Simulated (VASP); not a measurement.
Level of theory: PBE GGA, VASP's PBE PAW potentials (set 64) (plane waves; VASP).

The input files of a VASP run:

### INCAR
```
ENCUT = 480   ! plane-wave cut-off (eV)
GGA = PE   ! PBE
EDIFFG = -0.02
NELM = 100   ! most electronic steps
LCHARG = .FALSE.
EDIFF = 1E-6
LMAXMIX = 4
NSW = 60   ! most ionic steps
ISMEAR = 0   ! Gaussian
SIGMA = 0.05
LREAL = .FALSE.   ! projection in real space or not
SYSTEM = MoSe2
ISIF = 3   ! ions, shape and volume
IBRION = 2
LASPH = .TRUE.   ! aspherical one-centre terms
PREC = Accurate
ALGO = Normal   ! blocked Davidson
LWAVE = .FALSE.
```

File POSCAR:
```
MoSe2
1
    3.3227726057     0.0000000000     0.0000000000
   -1.6613863029     2.8776059209    -0.0000000000
    0.0000000000     0.0000000000    14.7505989790
Mo Se
2 4
Direct
  0.6666670000   0.3333330000   0.7500000000
  0.3333330000   0.6666670000   0.2500000000
  0.6666670000   0.3333330000   0.3632669757
  0.3333330000   0.6666670000   0.8632669757
  0.3333330000   0.6666670000   0.6367330243
  0.6666670000   0.3333330000   0.1367330243
```

KPOINTS:
```
kpoints
0
G
 7 7 2
```

POTCAR, in this order: Mo_sv Se (PBE.64 set). Program: vasp_std.

Problem. What will the output report for the number of irreducible k-points (NKPTS), largest plane-wave count, number of space-group operations, FFT grid (NGX, NGY, NGZ)?

Solution. 
```json
{
 "number of irreducible k-points (NKPTS)": "16",
 "largest_plane_wave_count": "3388",
 "number_of_space_group_operations": "24",
 "FFT grid (NGX, NGY, NGZ)": "24 × 24 × 108"
}
```

The compound is MoSe2 in the 2H layered structure. It was relaxed first, which changed the volume by +16 %. The start is the result of an earlier pass.
